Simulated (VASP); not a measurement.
Method: PBE GGA, VASP's PBE PAW potentials (set 64) (plane waves; VASP).

The input files of a VASP run:

File KPOINTS:
```
Automatic mesh
0
Gamma
5 5 1
0 0 0
```

INCAR:
```
ALGO = Normal
EDIFF = 1E-8
ENCUT = 300
GGA = PE
IBRION = 8
ISIF = 2
ISMEAR = -1
LASPH = .TRUE.
LCHARG = .FALSE.
LEPSILON = .TRUE.
LMAXMIX = 4
LREAL = .FALSE.
LWAVE = .FALSE.
NELM = 100
NSW = 1
PREC = Accurate
SIGMA = 0.05
SYSTEM = InSe
```

### POSCAR
```
InSe
1.0
  4.0134380000   0.0000000000   0.0000000000
 -2.0067190000   3.4757390000   0.0000000000
  0.0000000000   0.0000000000  17.3064410000
In Se
4 4
Direct
  0.3333330000   0.6666670000   0.3303000000
  0.6666670000   0.3333330000   0.6697000000
  0.6666670000   0.3333330000   0.8303000000
  0.3333330000   0.6666670000   0.1697000000
  0.3333330000   0.6666670000   0.5973200000
  0.6666670000   0.3333330000   0.4026800000
  0.6666670000   0.3333330000   0.0973200000
  0.3333330000   0.6666670000   0.9026800000
```

POTCAR, in this order: In_d Se (PBE.64 set). Program: vasp_std.

Output of the run:

File OSZICAR:
```
...
  Degree of freedom:   1/  4
       N       E                     dE             d eps       ncg     rms          rms(c)
RMM:   1    -0.229044876218E+00   -0.22904E+00   -0.10238E-01  1714   0.346E+00
RMM:   2    -0.230813627042E+00   -0.17688E-02   -0.15816E-02  1788   0.758E-01    0.103E-01
RMM:   3    -0.230782183182E+00    0.31444E-04   -0.20627E-03  2059   0.250E-01    0.412E-02
RMM:   4    -0.230673253639E+00    0.10893E-03   -0.21144E-04  2086   0.750E-02    0.314E-02
RMM:   5    -0.230586973218E+00    0.86280E-04   -0.16466E-05  2100   0.289E-02    0.418E-03
RMM:   6    -0.230569569977E+00    0.17403E-04    0.32446E-05  2266   0.114E-02    0.238E-03
RMM:   7    -0.230572565821E+00   -0.29958E-05    0.38422E-07  2308   0.398E-03    0.217E-03
RMM:   8    -0.230571649960E+00    0.91586E-06    0.51471E-06  2173   0.196E-03    0.970E-04
RMM:   9    -0.230573169766E+00   -0.15198E-05    0.49115E-06  2249   0.104E-03    0.290E-04
RMM:  10    -0.230573048448E+00    0.12132E-06    0.91105E-07  2450   0.513E-04    0.116E-04
RMM:  11    -0.230572510018E+00    0.53843E-06    0.59277E-07  2604   0.324E-04    0.815E-05
RMM:  12    -0.230572664195E+00   -0.15418E-06    0.67868E-07  2809   0.201E-04    0.338E-05
RMM:  13    -0.230572673142E+00   -0.89468E-08    0.37677E-07  2863   0.146E-04    0.207E-05
RMM:  14    -0.230572607409E+00    0.65733E-07    0.44668E-07  2834   0.119E-04    0.915E-06
RMM:  15    -0.230572640460E+00   -0.33051E-07    0.10402E-07  2927   0.102E-04    0.576E-06
RMM:  16    -0.230572629424E+00    0.11036E-07    0.15699E-07  2890   0.942E-05    0.249E-06
RMM:  17    -0.230572621411E+00    0.80127E-08    0.15422E-07  2902   0.891E-05    0.171E-06
RMM:  18    -0.230572620930E+00    0.48141E-09    0.15867E-07  2890   0.868E-05    0.255E-06
RMM:  19    -0.230572629127E+00   -0.81969E-08    0.13214E-07  2908   0.850E-05    0.469E-06
RMM:  20    -0.230572615050E+00    0.14077E-07    0.17455E-07  2943   0.849E-05    0.218E-06
RMM:  21    -0.230572615258E+00   -0.20794E-09    0.17048E-07  2937   0.840E-05    0.249E-06
RMM:  22    -0.230572611843E+00    0.34150E-08    0.21495E-07  2934   0.840E-05    0.230E-06
RMM:  23    -0.230572611493E+00    0.34996E-09    0.21597E-07  2943   0.837E-05    0.266E-06
RMM:  24    -0.230572610127E+00    0.13653E-08    0.24449E-07  2935   0.839E-05    0.269E-06
 Linear response progress:
  Degree of freedom:   2/  4
       N       E                     dE             d eps       ncg     rms          rms(c)
RMM:   1    -0.247322915000E+00   -0.24732E+00   -0.95933E-02   632   0.356E+00
RMM:   2    -0.248834315369E+00   -0.15114E-02   -0.21573E-02   667   0.888E-01    0.141E-01
RMM:   3    -0.248688188785E+00    0.14613E-03   -0.27880E-03   799   0.300E-01    0.619E-02
RMM:   4    -0.248426372257E+00    0.26182E-03   -0.25941E-04   805   0.856E-02    0.430E-02
RMM:   5    -0.248208295397E+00    0.21808E-03   -0.70676E-05   782   0.395E-02    0.143E-02
RMM:   6    -0.248163964616E+00    0.44331E-04   -0.21243E-05   848   0.181E-02    0.668E-03
RMM:   7    -0.248170826647E+00   -0.68620E-05    0.30362E-05   791   0.653E-03    0.408E-03
RMM:   8    -0.248179113924E+00   -0.82873E-05    0.22233E-05   855   0.316E-03    0.312E-03
RMM:   9    -0.248182756838E+00   -0.36429E-05    0.15421E-05   816   0.133E-03    0.665E-04
RMM:  10    -0.248179835587E+00    0.29213E-05    0.11009E-05   798   0.784E-04    0.653E-04
RMM:  11    -0.248180272051E+00   -0.43646E-06    0.65919E-06   896   0.383E-04    0.908E-04
RMM:  12    -0.248180744509E+00   -0.47246E-06    0.18603E-06   829   0.219E-04    0.946E-04
RMM:  13    -0.248180822598E+00   -0.78089E-07    0.36096E-06   785   0.147E-04    0.807E-04
RMM:  14    -0.248181096754E+00   -0.27416E-06    0.26109E-07   899   0.982E-05    0.804E-04
 Linear response progress:
  Degree of freedom:   3/  4
       N       E                     dE             d eps       ncg     rms          rms(c)
RMM:   1    -0.825253952922E-01   -0.82525E-01    0.77905E-02  2266   0.116E+00
RMM:   2    -0.798103651204E-01    0.27150E-02   -0.24639E-03  1735   0.405E-01    0.119E-01
RMM:   3    -0.804488785919E-01   -0.63851E-03   -0.11513E-03  2134   0.153E-01    0.504E-02
RMM:   4    -0.806941784953E-01   -0.24530E-03   -0.17957E-04  2134   0.549E-02    0.166E-02
RMM:   5    -0.807790137379E-01   -0.84835E-04   -0.61106E-06  2199   0.175E-02    0.758E-03
RMM:   6    -0.807783640330E-01    0.64970E-06   -0.49154E-07  2193   0.609E-03    0.225E-03
RMM:   7    -0.807805626918E-01   -0.21987E-05   -0.11376E-06  2254   0.191E-03    0.114E-03
RMM:   8    -0.807835486173E-01   -0.29859E-05    0.46692E-07  2134   0.827E-04    0.380E-04
RMM:   9    -0.807846564090E-01   -0.11078E-05    0.39596E-07  2318   0.392E-04    0.175E-04
RMM:  10    -0.807844283013E-01    0.22811E-06    0.28777E-07  2308   0.151E-04    0.371E-05
RMM:  11    -0.807845020557E-01   -0.73754E-07   -0.60283E-08  2466   0.848E-05    0.191E-05
RMM:  12    -0.807845072880E-01   -0.52323E-08    0.97578E-08  2395   0.680E-05    0.783E-06
 Linear response progress:
  Degree of freedom:   4/  4
       N       E                     dE             d eps       ncg     rms          rms(c)
RMM:   1    -0.109400004377E+00   -0.10940E+00    0.90735E-02   852   0.112E+00
RMM:   2    -0.107189584536E+00    0.22104E-02   -0.26464E-03   668   0.397E-01    0.132E-01
RMM:   3    -0.107265045080E+00   -0.75461E-04   -0.61964E-04   757   0.164E-01    0.499E-02
RMM:   4    -0.107310594944E+00   -0.45550E-04   -0.17952E-04   828   0.645E-02    0.220E-02
RMM:   5    -0.107320902915E+00   -0.10308E-04   -0.63980E-06   838   0.236E-02    0.101E-02
RMM:   6    -0.107314043770E+00    0.68591E-05    0.81132E-06   732   0.121E-02    0.742E-03
RMM:   7    -0.107312949488E+00    0.10943E-05   -0.52880E-06   859   0.431E-03    0.554E-03
RMM:   8    -0.107318017934E+00   -0.50684E-05   -0.62882E-06   674   0.371E-03    0.361E-03
RMM:   9    -0.107318273656E+00   -0.25572E-06    0.20303E-07   857   0.205E-03    0.512E-04
RMM:  10    -0.107318361491E+00   -0.87835E-07   -0.40120E-07   880   0.647E-04    0.692E-04
RMM:  11    -0.107318595591E+00   -0.23410E-06    0.39803E-07   710   0.564E-04    0.288E-04
RMM:  12    -0.107318652416E+00   -0.56824E-07    0.90476E-07   805   0.222E-04    0.155E-04
RMM:  13    -0.107318859493E+00   -0.20708E-06    0.61817E-07   877   0.117E-04    0.777E-05
RMM:  14    -0.107318919158E+00   -0.59665E-07    0.84346E-07   868   0.693E-05    0.254E-05
RMM:  15    -0.107318944409E+00   -0.25251E-07    0.66779E-07   817   0.671E-05    0.421E-05
RMM:  16    -0.107318969848E+00   -0.25440E-07    0.66914E-07   900   0.512E-05    0.355E-05
RMM:  17    -0.107318944704E+00    0.25144E-07    0.77030E-07   866   0.464E-05    0.220E-05
RMM:  18    -0.107318956185E+00   -0.11481E-07    0.67561E-07   934   0.426E-05    0.769E-06
RMM:  19    -0.107318947166E+00    0.90193E-08    0.73740E-07   912   0.416E-05    0.899E-06
RMM:  20    -0.107318950331E+00   -0.31650E-08    0.63646E-07   897   0.409E-05    0.547E-06
RMM:  21    -0.107318949239E+00    0.10914E-08    0.68168E-07   877   0.409E-05    0.209E-06
RMM:  22    -0.107318951533E+00   -0.22942E-08    0.58646E-07   887   0.407E-05    0.588E-07
RMM:  23    -0.107318949950E+00    0.15836E-08    0.64739E-07   869   0.406E-05    0.405E-07
RMM:  24    -0.107318951574E+00   -0.16243E-08    0.59145E-07   855   0.406E-05    0.517E-07
RMM:  25    -0.107318952319E+00   -0.74543E-09    0.61899E-07   869   0.406E-05    0.303E-07
RMM:  26    -0.107318948389E+00    0.39300E-08    0.64738E-07   875   0.405E-05    0.286E-07
RMM:  27    -0.107318952578E+00   -0.41886E-08    0.63091E-07   875   0.405E-05    0.268E-07
RMM:  28    -0.107318952083E+00    0.49528E-09    0.64380E-07   884   0.405E-05    0.291E-07
 Linear response finished
```

File OUTCAR:
```
------------------------ aborting loop because EDIFF is reached ----------------------------------------

 HEAD OF MICROSCOPIC STATIC DIELECTRIC TENSOR (INDEPENDENT PARTICLE, excluding Hartree and local field effects)
 ------------------------------------------------------
           9.693948     0.000000    -0.000000
           0.000000     9.693946     0.000000
           0.000000     0.000000    26.593010
 ------------------------------------------------------

 MACROSCOPIC STATIC DIELECTRIC TENSOR (including local field effects in DFT)
 ------------------------------------------------------
           9.141711     0.000000     0.000000
           0.000000     9.141710     0.000000
           0.000000     0.000000    21.825821
 ------------------------------------------------------

 PIEZOELECTRIC TENSOR (including local field effects)  for field in x, y, z        (e  Angst)
          XX          YY          ZZ          XY          YZ          ZX
  --------------------------------------------------------------------------------
  x     0.00000     0.00000     0.00000     0.00000     0.00000     0.00000
  y     0.00000     0.00000     0.00000     0.00000     0.00000     0.00000
  z     0.00000     0.00000     0.00000     0.00000     0.00000     0.00000

 PIEZOELECTRIC TENSOR (including local field effects)  for field in x, y, z        (C/m^2)
          XX          YY          ZZ          XY          YZ          ZX
  --------------------------------------------------------------------------------
  x     0.00000     0.00000     0.00000     0.00000     0.00000     0.00000
  y     0.00000     0.00000     0.00000     0.00000     0.00000     0.00000
  z     0.00000     0.00000     0.00000     0.00000     0.00000     0.00000

 BORN EFFECTIVE CHARGES (including local field effects) (in |e|, cummulative output)
 ---------------------------------------------------------------------------------
 ion    1
    1     2.55682     0.00000     0.00000
    2     0.00000     2.55682     0.00000
    3    -0.00000    -0.00000     0.82117
 ion    2
    1     2.55682     0.00000     0.00000
    2     0.00000     2.55682     0.00000
    3     0.00000     0.00000     0.82117
 ion    3
    1     2.55682     0.00000     0.00000
    2     0.00000     2.55682     0.00000
    3     0.00000     0.00000     0.82117
 ion    4
    1     2.55682     0.00000     0.00000
    2     0.00000     2.55682     0.00000
    3    -0.00000     0.00000     0.82117
 ion    5
    1    -2.55682     0.00000     0.00000
    2     0.00000    -2.55682    -0.00000
    3    -0.00000    -0.00000    -0.82117
 ion    6
    1    -2.55682     0.00000     0.00000
    2     0.00000    -2.55682    -0.00000
    3    -0.00000    -0.00000    -0.82117
 ion    7
    1    -2.55682     0.00000     0.00000
    2     0.00000    -2.55682     0.00000
    3     0.00000     0.00000    -0.82117
 ion    8
    1    -2.55682     0.00000     0.00000
    2     0.00000    -2.55682     0.00000
    3     0.00000    -0.00000    -0.82117

   1 f  =    6.820512 THz    42.854543 2PiTHz  227.507804 cm-1    28.207360 meV
             X         Y         Z           dx          dy          dz
     -0.000002  2.317160  5.716317    -0.000000   -0.000000    0.421506
      2.006721  1.158579 11.590124    -0.000000   -0.000000    0.421506
      2.006721  1.158579 14.369538    -0.000000   -0.000000   -0.421506
     -0.000002  2.317160  2.936903    -0.000000    0.000000   -0.421506
     -0.000002  2.317160 10.337483     0.000000    0.000000   -0.268947
      2.006721  1.158579  6.968958     0.000000    0.000000   -0.268947
      2.006721  1.158579  1.684263     0.000000   -0.000000    0.268947
     -0.000002  2.317160 15.622178     0.000000    0.000000    0.268947

   2 f  =    6.807816 THz    42.774769 2PiTHz  227.084294 cm-1    28.154852 meV
             X         Y         Z           dx          dy          dz
     -0.000002  2.317160  5.716317    -0.000000   -0.000000    0.419817
      2.006721  1.158579 11.590124     0.000000    0.000000   -0.419817
      2.006721  1.158579 14.369538     0.000000    0.000000    0.419817
     -0.000002  2.317160  2.936903    -0.000000    0.000000   -0.419817
     -0.000002  2.317160 10.337483    -0.000000   -0.000000    0.271577
      2.006721  1.158579  6.968958     0.000000    0.000000   -0.271577
      2.006721  1.158579  1.684263     0.000000   -0.000000    0.271577
     -0.000002  2.317160 15.622178    -0.000000   -0.000000   -0.271577

   3 f  =    5.945402 THz    37.356062 2PiTHz  198.317263 cm-1    24.588196 meV
             X         Y         Z           dx          dy          dz
     -0.000002  2.317160  5.716317    -0.000000   -0.000000    0.315518
      2.006721  1.158579 11.590124     0.000000   -0.000000   -0.315518
      2.006721  1.158579 14.369538     0.000000   -0.000000   -0.315518
     -0.000002  2.317160  2.936903    -0.000000   -0.000000    0.315518
     -0.000002  2.317160 10.337483    -0.000000    0.000000    0.387877
      2.006721  1.158579  6.968958     0.000000    0.000000   -0.387877
      2.006721  1.158579  1.684263     0.000000    0.000000   -0.387877
     -0.000002  2.317160 15.622178    -0.000000    0.000000    0.387877

   4 f  =    5.741666 THz    36.075951 2PiTHz  191.521359 cm-1    23.745612 meV
             X         Y         Z           dx          dy          dz
     -0.000002  2.317160  5.716317     0.000000    0.000000   -0.319565
      2.006721  1.158579 11.590124     0.000000    0.000000   -0.319565
      2.006721  1.158579 14.369538     0.000000    0.000000   -0.319565
     -0.000002  2.317160  2.936903     0.000000    0.000000   -0.319565
     -0.000002  2.317160 10.337483    -0.000000   -0.000000    0.384550
      2.006721  1.158579  6.968958     0.000000   -0.000000    0.384550
      2.006721  1.158579  1.684263    -0.000000   -0.000000    0.384550
     -0.000002  2.317160 15.622178    -0.000000   -0.000000    0.384550

   5 f  =    5.418336 THz    34.044411 2PiTHz  180.736246 cm-1    22.408428 meV
...
```
(Selected blocks of OUTCAR.)

The dielectric response is not converged in the k-mesh: with a single k-point along c, the zz component (21.8) comes out far too large, and its excess over the in-plane value (9.1) is no property of InSe.

The structure is a computed database's InSe entry (P6_3/mmc) with a rescaled cell. Neither cell nor atoms were relaxed at this level: forces of up to 0.37 eV/Å remain, so the frequencies are not those of the equilibrium structure. The run is one of a series of settings (EDIFF = 1E-8, IBRION = 8, LEPSILON = .TRUE., NSW = 1 against the base run), some of them coarse on purpose.
